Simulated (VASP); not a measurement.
# LuBiN2 (alpha-NaFeO2 type (invented)) (C2/m) in VASP: relaxation of the atoms with PBEsol

Aim: the relaxation of the atoms of LuBiN2 (alpha-NaFeO2 type (invented)) with PBEsol.

All numbers are computed with VASP 6.6.1; they aren't measurements. Logs are shortened: lines on timing, memory, paths and dates and some standing lists are left out, and cuts for length are marked.

## 1. The cell of the first run

It takes space group C2/m (No. 12, monoclinic). The conventional cell has a = 5.968 Å, b = 3.429 Å, c = 6.084 Å, α = 90.00°, β = 109.09°, γ = 90.00°. Within 3.5 Å of Bi (site symmetry 2/m) lie 6 N at 2.56 Å and 6 Bi at 3.43 to 3.44 Å and 6 Lu at 3.49 to 3.50 Å. Within 3.1 Å of Lu (site symmetry 2/m) lie 6 N at 2.35 to 2.36 Å. N (site symmetry m) has 3 Lu at 2.35 to 2.36 Å and 3 Bi at 2.56 Å and 9 N at 3.21 to 3.44 Å within 3.5 Å.

## 2. Relaxation of the atoms, PBEsol (strain xx of -0.005)

Input file INCAR:

```
SYSTEM = LuBiN2
PREC = Accurate ; ENCUT = 520
EDIFF = 1E-6 ; ISMEAR = 0
SIGMA = 0.01 ; LREAL = .False.
LASPH = .True. ; NELM = 100
ALGO = Normal ; ISIF = 2
LWAVE = .False. ; LCHARG = .False.
GGA = PS ; IBRION = 2
NSW = 50 ; EDIFFG = -0.002
KPAR = 4
```

Input file KPOINTS:

```
Automatic mesh
0
Gamma
  9 9 9
  0 0 0
```

Input file POSCAR:

```
LuBiN2
1.0
    1.7143168027      0.9947349422      5.7495083944
   -1.7143168027      0.9947349422      5.7495083944
    0.0000000000     -1.9894698844      5.7495083944
Bi Lu N
1 1 2
Direct
    1.0000000000      0.0000000000      0.0000000000
    0.5000000000      0.5000000000      0.5000000000
    0.2397555205      0.2397555205      0.2397555205
    0.7602444795      0.7602444795      0.7602444795
```

Potentials or basis: VASP PAW PBE potentials, release 64 (Bi_d, Lu, N).

Run with:

```bash
> cat potpaw_PBE.64/Bi_d/POTCAR potpaw_PBE.64/Lu/POTCAR potpaw_PBE.64/N/POTCAR > POTCAR
> mpirun -np 4 vasp_std > vasp.out
```

OUTCAR:

```text
SYSTEM = LuBiN2
   PREC = Accurate
   ENCUT = 520
   EDIFF = 1E-6
   ISMEAR = 0
   LREAL = .False.
   LASPH = .True.
   NELM = 100
   ISIF = 2
   GGA = PS
   IBRION = 2
   NSW = 50
   EDIFFG = -0.002

 ion  position               nearest neighbor table
   1  0.000  0.000  0.000-   4 2.56   4 2.56   3 2.56   3 2.56   4 2.56   3 2.56   2 3.49   2 3.49
                             2 3.49   2 3.49   2 3.50   2 3.50
   2  0.500  0.500  0.500-   3 2.35   3 2.35   4 2.35   4 2.35   3 2.36   4 2.36   1 3.49   1 3.49
                             1 3.49   1 3.49   1 3.50   1 3.50
   3  0.240  0.240  0.240-   2 2.35   2 2.35   2 2.36   1 2.56   1 2.56   1 2.56
   4  0.760  0.760  0.760-   2 2.35   2 2.35   2 2.36   1 2.56   1 2.56   1 2.56

  LATTYP: Found a base centered monoclinic cell.
 ALAT       =     5.9684096532
 B/A-ratio  =     0.5744635179
 C/A-ratio  =     1.0193640135
 COS(beta)  =    -0.3270012762

  Lattice vectors:

 A1 = (   1.7143168027,   2.9842048266,   0.0000000000)
 A2 = (  -1.7143168027,   2.9842048266,   0.0000000000)
 A3 = (   0.0000000000,  -1.9894698844,   5.7495083944)

Analysis of symmetry for initial positions (statically):
=====================================================================
 Subroutine PRICEL returns:
 Original cell was already a primitive cell.

 Routine SETGRP: Setting up the symmetry group for a
 base centered monoclinic supercell.

 Subroutine GETGRP returns: Found  4 space group operations
 (whereof  4 operations were pure point group operations)
 out of a pool of  4 trial point group operations.

The static configuration has the point symmetry C_2h.

Analysis of symmetry for dynamics (positions and initial velocities):
=====================================================================
 Subroutine PRICEL returns:
 Original cell was already a primitive cell.

 Routine SETGRP: Setting up the symmetry group for a
 base centered monoclinic supercell.

 Subroutine GETGRP returns: Found  4 space group operations
 (whereof  4 operations were pure point group operations)
 out of a pool of  4 trial point group operations.

The dynamic configuration has the point symmetry C_2h.

 Subroutine INISYM returns: Found  4 space group operations
 (whereof  4 operations are pure point group operations),
 and found     1 'primitive' translations

----------------------------------------------------------------------------------------

                                     Primitive cell

  volume of cell :      58.8275

  direct lattice vectors                    reciprocal lattice vectors
     1.714316803  0.994734942  5.749508394     0.291661377  0.167548821  0.057975971
    -1.714316803  0.994734942  5.749508394    -0.291661377  0.167548821  0.057975971
     0.000000000 -1.989469884  5.749508394     0.000000000 -0.335097642  0.057975971

  length of vectors
     6.081548033  6.081548033  6.083982018     0.341321227  0.341321227  0.340075937

  position of ions in fractional coordinates (direct lattice)
     0.000000000  0.000000000  0.000000000
     0.500000000  0.500000000  0.500000000
     0.239755520  0.239755520  0.239755520
     0.760244480  0.760244480  0.760244480

  ion indices of the primitive-cell ions
   primitive index   ion index
                 1           1
                 2           2
                 3           3
                 4           4

----------------------------------------------------------------------------------------

 KPOINTS: Automatic mesh

Automatic generation of k-mesh.
 Grid dimensions read from file:
 generate k-points for:    9    9    9

 Generating k-lattice:

  Cartesian coordinates                     Fractional coordinates (reciprocal lattice)
     0.032406820  0.018616536  0.006441775     0.111111111  0.000000000  0.000000000
    -0.032406820  0.018616536  0.006441775     0.000000000  0.111111111  0.000000000
     0.000000000 -0.037233071  0.006441775     0.000000000  0.000000000  0.111111111

  Length of vectors
     0.037924581  0.037924581  0.037786215

  Shift w.r.t. Gamma in fractional coordinates (k-lattice)
     0.000000000  0.000000000  0.000000000

 Subroutine IBZKPT returns following result:
 ===========================================

 Found    205 irreducible k-points:

 Following reciprocal coordinates:
            Coordinates               Weight
  0.000000  0.000000  0.000000      1.000000
  0.111111  0.000000 -0.000000      4.000000
  0.222222  0.000000  0.000000      4.000000
  0.333333 -0.000000  0.000000      4.000000
  0.444444  0.000000  0.000000      4.000000
  0.111111  0.111111 -0.000000      2.000000
[... 16 lines left out ...]
 -0.333333  0.333333  0.000000      2.000000
  0.444444  0.444444  0.000000      2.000000
 [... further k-points ...]
   k-points           NKPTS =    205   k-points in BZ     NKDIM =    205   number of bands    NBANDS=     30
   number of dos      NEDOS =    301   number of ions     NIONS =      4
   total plane-waves  NPLWV = 110592
   dimension x,y,z NGX =    48 NGY =   48 NGZ =   48
   dimension x,y,z NGXF=    96 NGYF=   96 NGZF=   96
   ions per type =               1   1   2
   NGX,Y,Z   is equivalent  to a cutoff of  13.12, 13.12, 13.12 a.u.
   NGXF,Y,Z  is equivalent  to a cutoff of  26.24, 26.24, 26.23 a.u.
 SYSTEM =  LuBiN2
   PREC   = accura    normal or accurate (medium, high low for compatibility)
   ISTART =      0    job   : 0-new  1-cont  2-samecut
   ICHARG =      2    charge: 1-file 2-atom 10-const
   ISPIN  =      1    spin polarized calculation?
   LNONCOLLINEAR =      F non collinear calculations
   LSORBIT =      F    spin-orbit coupling
   LASPH  =      T    aspherical Exc in radial PAW
   ENCUT  =  520.0 eV  38.22 Ry    6.18 a.u.  11.31 11.31 11.31*2*pi/ulx,y,z
   NELM   =    100;   NELMIN=  2; NELMDL= -5     # of ELM steps
   EDIFF  = 0.1E-05   stopping-criterion for ELM
   LREAL  =      F    real-space projection
   EDIFFG = -.2E-02   stopping-criterion for IOM
   NSW    =     50    number of steps for IOM
   IBRION =      2    ionic relax: 0-MD 1-quasi-New 2-CG
   NFREE  =      1    steps in history (QN), initial steepest desc. (CG)
   ISIF   =      2    stress and relaxation
   ISYM   =      2    0-nonsym 1-usesym 2-fastsym
   POTIM  = 0.5000    time-step for ionic-motion
   TEBEG  =    0.0;   TEEND  =   0.0 temperature during run
   PSTRESS=    0.0 pullay stress
   NELECT =      50.0000    total number of electrons
   NUPDOWN=      -1.0000    fix difference up-down
   EMIN   =  10.00;   EMAX   =-10.00  energy-range for DOS
   EFERMI =   0.00;   METHOD = LEGACY
   ISMEAR =     0;   SIGMA  =   0.01  broadening in eV -4-tet -1-fermi 0-gaus
   EFERMI_NEDOS =   21; number of points for ismear=-14 and -15
   IALGO  =     38    algorithm
   IMIX   =      4    mixing-type and parameters
     AMIX     =   0.40;   BMIX     =  1.00
     AMIX_MAG =   1.60;   BMIX_MAG =  1.00
  volume/ion in A,a.u.               =      14.71        99.25
  Fermi-wavevector in a.u.,A,eV,Ry     =   1.550737  2.930467 32.719071  2.404784
  Thomas-Fermi vector in A             =   2.655357
   LORBIT       =      0    0 simple, 1 ext, 2 COOP (PROOUT), +10 PAW based schemes
   GGA     = PS    functional components
   LHFCALC =     F    Hartree Fock is set to
   AEXX    =    0.0000 exact exchange contribution
   IVDW    =     0    specifies the selected vdW correction
   LEPSILON=     F    determine dielectric tensor
   LRPA    =     F    only Hartree local field effects (RPA)
 conjugate gradient relaxation of ions
 non-spin polarized calculation
 Gauss-broadening in eV      SIGMA  =   0.01
  energy-cutoff  :      520.00
  volume of cell :       58.83
 maximum number of plane-waves:      1602
 NGX is ok and might be reduce to    48
   NGX = 23   NGY = 23   NGZ = 23

--------------------------------------- Ionic step        1  -------------------------------------------

 number of electron      50.0000004 magnetization

 Free energy of the ion-electron system (eV)
  ---------------------------------------------------
  ext. energy  EPLUGINS =         0.00000000
  ---------------------------------------------------
  free energy    TOTEN  =       -28.75133334 eV

  energy without entropy =      -28.75133334  energy(sigma->0) =      -28.75133334

------------------------ aborting loop because EDIFF is reached ----------------------------------------

  FORCE on cell =-STRESS in cart. coord.  units (eV):
  Direction    XX          YY          ZZ          XY          YZ          ZX
  --------------------------------------------------------------------------------------
  -------------------------------------------------------------------------------------
  Total        0.7355353      0.3522167      0.3381705      0.0000000      0.0339825      0.0000000
  in kB       20.0324336      9.5926826      9.2101338      0.0000000      0.9255195      0.0000000
  external PRESSURE =      12.9450833 kB  Pullay stress =       0.0000000 kB

 VOLUME and BASIS-vectors are now :
 -----------------------------------------------------------------------------
  energy-cutoff  :      520.00
  volume of cell :       58.83
      direct lattice vectors                 reciprocal lattice vectors
     1.714316803  0.994734942  5.749508394     0.291661377  0.167548821  0.057975971
    -1.714316803  0.994734942  5.749508394    -0.291661377  0.167548821  0.057975971
     0.000000000 -1.989469884  5.749508394     0.000000000 -0.335097642  0.057975971
[... 39 lines left out ...]
 POSITION                                       TOTAL-FORCE (eV/Angst)
 -----------------------------------------------------------------------------------
      0.00000      0.00000      0.00000         0.000000     -0.000000     -0.000000
      0.00000      0.00000      8.62426        -0.000000      0.000000     -0.000000
      0.00000     -0.00002      4.13748         0.000000     -0.000440      0.013404
      0.00000      0.00002     13.11104         0.000000      0.000440     -0.013404
 -----------------------------------------------------------------------------------
    total drift:                                0.000000      0.000000     -0.000000

  FREE ENERGIE OF THE ION-ELECTRON SYSTEM (eV)
  ---------------------------------------------------
  free  energy   TOTEN  =       -28.7514503415 eV

  energy  without entropy=      -28.7514503415  energy(sigma->0) =      -28.75145034

--------------------------------------- Ionic step        3  -------------------------------------------

 number of electron      50.0000004 magnetization

 Free energy of the ion-electron system (eV)
  ---------------------------------------------------
  ext. energy  EPLUGINS =         0.00000000
  ---------------------------------------------------
  free energy    TOTEN  =       -28.75146568 eV

  energy without entropy =      -28.75146568  energy(sigma->0) =      -28.75146568

 E-fermi :   7.4315     XC(G=0): -12.1769

 val. band max:        7.3587761263   @ k =   0.4444   0.4444   0.4444
 cond. band min:       7.8498256070   @ k =   0.4444   0.4444   0.4444
 fundamental gap:      0.4910494808
 Fermi energy:         7.4315137189

 k-point     1 :       0.0000    0.0000    0.0000
  band No.  band energies     occupation
      1     -48.0537      2.00000
      2     -19.0072      2.00000
      3     -18.5816      2.00000
      4     -18.5789      2.00000
      5     -16.1909      2.00000
      6     -16.1858      2.00000
[... 781 lines left out ...]
     29      11.4005      0.00000
     30      12.8275      0.00000

 [... further k-points ...]

------------------------ aborting loop because EDIFF is reached ----------------------------------------

  FORCE on cell =-STRESS in cart. coord.  units (eV):
  Direction    XX          YY          ZZ          XY          YZ          ZX
  --------------------------------------------------------------------------------------
  -------------------------------------------------------------------------------------
  Total        0.7013846      0.3184483      0.3137159      0.0000000      0.0340536      0.0000000
  in kB       19.1023314      8.6729953      8.5441077      0.0000000      0.9274545      0.0000000
  external PRESSURE =      12.1064781 kB  Pullay stress =       0.0000000 kB

 VOLUME and BASIS-vectors are now :
 -----------------------------------------------------------------------------
  energy-cutoff  :      520.00
  volume of cell :       58.83
      direct lattice vectors                 reciprocal lattice vectors
     1.714316803  0.994734942  5.749508394     0.291661377  0.167548821  0.057975971
    -1.714316803  0.994734942  5.749508394    -0.291661377  0.167548821  0.057975971
     0.000000000 -1.989469884  5.749508394     0.000000000 -0.335097642  0.057975971

 POSITION                                       TOTAL-FORCE (eV/Angst)
 -----------------------------------------------------------------------------------
      0.00000      0.00000      0.00000         0.000000      0.000000      0.000000
      0.00000      0.00000      8.62426        -0.000000      0.000000      0.000000
      0.00000     -0.00002      4.13843        -0.000000     -0.000508      0.001377
      0.00000      0.00002     13.11010        -0.000000      0.000508     -0.001377
 -----------------------------------------------------------------------------------
    total drift:                                0.000000      0.000000     -0.000000

  FREE ENERGIE OF THE ION-ELECTRON SYSTEM (eV)
  ---------------------------------------------------
  free  energy   TOTEN  =       -28.7514656810 eV

  energy  without entropy=      -28.7514656810  energy(sigma->0) =      -28.75146568

 reached required accuracy - stopping structural energy minimisation
```

It took 10 min on 4 MPI ranks of Intel Xeon Platinum 8488C (Sapphire Rapids), shared host; peak memory 0.65 GiB.

What came out:

```
Free energy               : -28.7515 eV
Energy gained by relaxing : 0.0 meV/atom
Ionic steps               : 3
Pressure after relaxing   : 1.2 GPa
Band gap on the k mesh    : 0.49 eV
```

Stress tensor (GPa, compression positive):
```
1.91 0.00 0.00
0.00 0.87 0.09
0.00 0.09 0.85
```

The path:
| step | energy change (eV) | largest force (eV/Å) | pressure (GPa) |
| --- | --- | --- | --- |
| 1 | 0.0000 | 0.0425 | 1.29 |
| 2 | -0.0001 | 0.0134 | 1.17 |
| 3 | -0.0001 | 0.0015 | 1.21 |

Final structure:
```yaml
crystal:
  lattice:
    - [1.71432, 0.99473, 5.74951]
    - [-1.71432, 0.99473, 5.74951]
    - [0.00000, -1.98947, 5.74951]
  atoms:
    - { symbol: Bi, position: [0.00000, 0.00000, 0.00000] }
    - { symbol: Lu, position: [0.50000, 0.50000, 0.50000] }
    - { symbol: N, position: [0.23993, 0.23993, 0.23994] }
    - { symbol: N, position: [0.76007, 0.76007, 0.76006] }
```

Caveat: the cell differs from its parent crystal (strain xx of -0.005); the PAW data sets were made with another functional, which shifts forces and pressure a little; spin-orbit coupling is left out, which moves the levels of the heavy elements.
